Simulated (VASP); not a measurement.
These are vdW-DF2, VASP's PBE PAW potentials (set 64) (plane waves; VASP) values and carry that method's errors.

The input files of a VASP run:

### KPOINTS
```
Automatic mesh
0
Gamma
9 9 9
0 0 0
```

### INCAR
```
EDIFFG  =  -0.01   ! ionic stop
LMAXMIX  =  6   ! l cut-off of mixed one-centre charges
NSW  =  60   ! most ionic steps
SYSTEM  =  HgSe
ISMEAR  =  1
PREC  =  Accurate
LREAL  =  .FALSE.   ! projection in real space or not
IBRION  =  2
ZAB_VDW  =  -1.8867
GGA  =  ML
LASPH  =  .TRUE.
ISIF  =  3
LCHARG  =  .FALSE.
AGGAC  =  0.0
LUSE_VDW  =  .TRUE.
NELM  =  100   ! most electronic steps
LWAVE  =  .FALSE.
ALGO  =  Normal
SIGMA  =  0.1
EDIFF  =  1E-6
ENCUT  =  520
```

POSCAR:
```
HgSe
1
    0.0000000000     3.2451875936     3.2451875936
    3.2451875936     0.0000000000     3.2451875936
    3.2451875936     3.2451875936     0.0000000000
Hg Se
1 1
Direct
  1.0000000000   0.0000000000   0.0000000000
  0.2500000000   0.2500000000   0.2500000000
```

POTCAR, in this order: Hg Se (PBE.64 set). Program: vasp_std.

What will the output report for the number of irreducible k-points (NKPTS), largest plane-wave count, number of space-group operations, FFT grid (NGX, NGY, NGZ)?

The number of irreducible k-points (NKPTS) is 35. The largest plane-wave count comes out as 1856 and the number of space-group operations comes out as 24. The FFT grid (NGX, NGY, NGZ) is 36 × 36 × 36.

The compound is HgSe in the zinc blende structure. This run relaxes it. Symmetry was kept, so distortions that lower it aren't found. The start is the result of an earlier pass.
